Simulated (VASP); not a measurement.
Output of a VASP run:

OSZICAR:
```
       N       E                     dE             d eps       ncg     rms          rms(c)
DAV:   1     0.673517827204E+02    0.67352E+02   -0.92683E+03  7312   0.135E+03
DAV:   2    -0.272426049631E+02   -0.94594E+02   -0.88095E+02  9600   0.294E+02
DAV:   3    -0.306059332833E+02   -0.33633E+01   -0.33500E+01  9664   0.586E+01
DAV:   4    -0.306320993069E+02   -0.26166E-01   -0.26150E-01  8904   0.589E+00
DAV:   5    -0.306324411568E+02   -0.34185E-03   -0.34179E-03  9432   0.579E-01    0.914E+00
DAV:   6    -0.284296674446E+02    0.22028E+01   -0.75087E+00  8596   0.249E+01    0.291E+00
DAV:   7    -0.284133454445E+02    0.16322E-01   -0.15156E-01  8872   0.396E+00    0.186E+00
DAV:   8    -0.284207820480E+02   -0.74366E-02   -0.41813E-02  7920   0.296E+00    0.263E-01
DAV:   9    -0.284197275835E+02    0.10545E-02   -0.32191E-03  9576   0.574E-01    0.698E-02
DAV:  10    -0.284200004928E+02   -0.27291E-03   -0.54779E-04  8540   0.213E-01    0.371E-02
DAV:  11    -0.284200005401E+02   -0.47332E-07   -0.41740E-05  9360   0.693E-02    0.129E-02
DAV:  12    -0.284199989523E+02    0.15877E-05   -0.15407E-05  8588   0.375E-02    0.229E-03
DAV:  13    -0.284199990632E+02   -0.11089E-06   -0.38346E-07  9200   0.768E-03    0.540E-04
DAV:  14    -0.284199990352E+02    0.28026E-07   -0.28039E-08  9108   0.200E-03    0.263E-04
DAV:  15    -0.284199990411E+02   -0.58966E-08   -0.83290E-09  8856   0.121E-03    0.166E-04
DAV:  16    -0.284199990358E+02    0.52821E-08   -0.17488E-09  7708   0.700E-04    0.997E-05
DAV:  17    -0.284199990375E+02   -0.16554E-08   -0.11509E-09  5372   0.367E-04    0.216E-05
DAV:  18    -0.284199990383E+02   -0.83810E-09   -0.12054E-10  4948   0.146E-04
   1 F= -.28419999E+02 E0= -.28419999E+02  d E =-.537398E-48
```

**OUTCAR**
```
------------------------ aborting loop because EDIFF is reached ----------------------------------------
  FORCE on cell =-STRESS in cart. coord.  units (eV):
  Direction    XX          YY          ZZ          XY          YZ          ZX
  --------------------------------------------------------------------------------------
  Total        1.0479107      0.8835845      0.5919498      0.2642773     -0.1141694     -0.0350165
  in kB       61.0294508     51.4592297     34.4746645     15.3912886     -6.6491311     -2.0393326
  external PRESSURE =      48.9877816 kB  Pullay stress =       0.0000000 kB
  volume of cell :       27.51
      direct lattice vectors                 reciprocal lattice vectors
     2.694280000  0.000000000  0.000000000     0.371156673  0.214287398  0.000000000
    -1.347140000  2.333315000  0.000000000     0.000000000  0.428574796  0.000000000
     0.000000000  0.000000000  4.376020000     0.000000000  0.000000000  0.228518151
 POSITION                                       TOTAL-FORCE (eV/Angst)
 -----------------------------------------------------------------------------------
     -0.00603      1.55335      4.34778         0.186347     -0.148951      0.625596
      1.35653      0.80826      2.18985        -0.295115     -0.480901     -0.121150
     -0.01701      1.54276      1.65378         0.352885      0.405389      0.120769
      1.36079      0.76226      3.86452        -0.244117      0.224462     -0.625215
 -----------------------------------------------------------------------------------
    total drift:                               -0.000001     -0.000164      0.000172
  FREE ENERGIE OF THE ION-ELECTRON SYSTEM (eV)
  ---------------------------------------------------
  free  energy   TOTEN  =       -28.4199990383 eV

  energy  without entropy=      -28.4199990383  energy(sigma->0) =      -28.41999904
```
(Selected blocks of OUTCAR.)

### POSCAR
```
BeO
1
    2.6942800000     0.0000000000     0.0000000000
   -1.3471400000     2.3333150000     0.0000000000
    0.0000000000     0.0000000000     4.3760200000
Be O
2 2
Direct
  0.3306250000   0.6657250000  -0.0064530000
  0.6766870000   0.3464000000   0.5004210000
  0.3242790000   0.6611880000   0.3779190000
  0.6684100000   0.3266870000   0.8831140000
```

Reconstruct the remaining input files.

Several could match; the one computed here: the input of the run itself, PBE GGA, plane waves, VASP's PBE PAW potentials (set 64).

**INCAR**
```
SYSTEM  =  BeO
PREC  =  Accurate; ENCUT  =  560; LREAL  =  F
LASPH  =  T
EDIFF  =  1E-09; NELM  =  100; ALGO  =  Normal
ISMEAR  =  0; SIGMA  =  0.01
GGA  =  PE
ISIF  =  2
LWAVE  =  F; LCHARG  =  F
```

File KPOINTS:
```
Automatic mesh
0
Gamma
10 10 6
0 0 0
```

POTCAR, in this order: Be O (PBE.64 set). Program: vasp_std.

The structure comes from a computed database's BeO entry; how it stands against other phases isn't given here. The cell was not relaxed at this level, atoms are displaced from their ideal sites. The run is one of a series of settings (EDIFF = 1E-09, ENCUT = 560, KPOINTS 10×10×6 Γ-centred mesh against the base run), some of them coarse on purpose.
